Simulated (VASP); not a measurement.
All values below come from PBE GGA, VASP's PBE PAW potentials (set 64) (plane waves; VASP).

The input files of a VASP run:

File POSCAR:
```
CuI
1
    0.0000000000     2.9462640198     2.9462640198
    2.9462640198     0.0000000000     2.9462640198
    2.9462640198     2.9462640198     0.0000000000
Cu I
1 1
Direct
  0.0000000000   0.0000000000   0.0000000000
  0.2500000000   0.2500000000   0.2500000000
```

File KPOINTS:
```
K-points
0
Gamma
 6 6 6
```

### INCAR
```
SYSTEM = CuI
PREC = Accurate
ENCUT = 520
EDIFF = 1E-6
NELM = 100
ALGO = Normal
LREAL = .FALSE.
LASPH = .TRUE.
ISMEAR = 0
SIGMA = 0.05
GGA = PE
LMAXMIX = 4
LWAVE = .TRUE.
LCHARG = .FALSE.
```

POTCAR, in this order: Cu I (PBE.64 set). Program: vasp_std.

What VASP printed:

OSZICAR:
```
       N       E                     dE             d eps       ncg     rms          rms(c)
DAV:   1     0.106754941317E+03    0.10675E+03   -0.81513E+03   416   0.156E+03
DAV:   2     0.249707063172E+01   -0.10426E+03   -0.98526E+02   421   0.279E+02
DAV:   3    -0.551654405881E+01   -0.80136E+01   -0.78992E+01   567   0.900E+01
DAV:   4    -0.575563602341E+01   -0.23909E+00   -0.23897E+00   475   0.136E+01
DAV:   5    -0.576412168620E+01   -0.84857E-02   -0.84855E-02   605   0.280E+00    0.599E+00
DAV:   6    -0.567263014570E+01    0.91492E-01   -0.42300E+00   439   0.620E+01    0.388E+00
DAV:   7    -0.549273790234E+01    0.17989E+00   -0.96902E-01   466   0.369E+01    0.196E+00
DAV:   8    -0.549516745514E+01   -0.24296E-02   -0.59759E-02   625   0.434E+00    0.525E-01
DAV:   9    -0.549112399350E+01    0.40435E-02   -0.19349E-02   497   0.458E+00    0.146E-01
DAV:  10    -0.549131722693E+01   -0.19323E-03   -0.92074E-04   491   0.307E-01    0.758E-02
DAV:  11    -0.549136676959E+01   -0.49543E-04   -0.50103E-04   524   0.723E-01    0.345E-02
DAV:  12    -0.549136193076E+01    0.48388E-05   -0.52974E-05   654   0.166E-01    0.304E-02
DAV:  13    -0.549136045630E+01    0.14745E-05   -0.15899E-06   382   0.316E-02    0.192E-02
DAV:  14    -0.549135933078E+01    0.11255E-05   -0.10688E-05   621   0.931E-02    0.467E-03
DAV:  15    -0.549135950406E+01   -0.17328E-06   -0.12872E-06   298   0.956E-03
   1 F= -.54913595E+01 E0= -.54913595E+01  d E =-.174965E-11
```

### OUTCAR
```
------------------------ aborting loop because EDIFF is reached ----------------------------------------
  FORCE on cell =-STRESS in cart. coord.  units (eV):
  Direction    XX          YY          ZZ          XY          YZ          ZX
  --------------------------------------------------------------------------------------
  Total        1.5094591      1.5094591      1.5094591      0.0000000      0.0000000      0.0000000
  in kB       47.2810312     47.2810312     47.2810312      0.0000000      0.0000000      0.0000000
  external PRESSURE =      47.2810312 kB  Pullay stress =       0.0000000 kB
  volume of cell :       51.15
      direct lattice vectors                 reciprocal lattice vectors
     0.000000000  2.946264020  2.946264020    -0.169706447  0.169706447  0.169706447
     2.946264020  0.000000000  2.946264020     0.169706447 -0.169706447  0.169706447
     2.946264020  2.946264020  0.000000000     0.169706447  0.169706447 -0.169706447
  FREE ENERGIE OF THE ION-ELECTRON SYSTEM (eV)
  ---------------------------------------------------
  free  energy   TOTEN  =        -5.4913595041 eV

  energy  without entropy=       -5.4913595041  energy(sigma->0) =       -5.49135950
```
(Selected blocks of OUTCAR.)

The compound is CuI in the zinc blende structure. The cell (a = 5.89 Å) is smaller than PBE's equilibrium cell: it is under a pressure of 4.7 GPa.
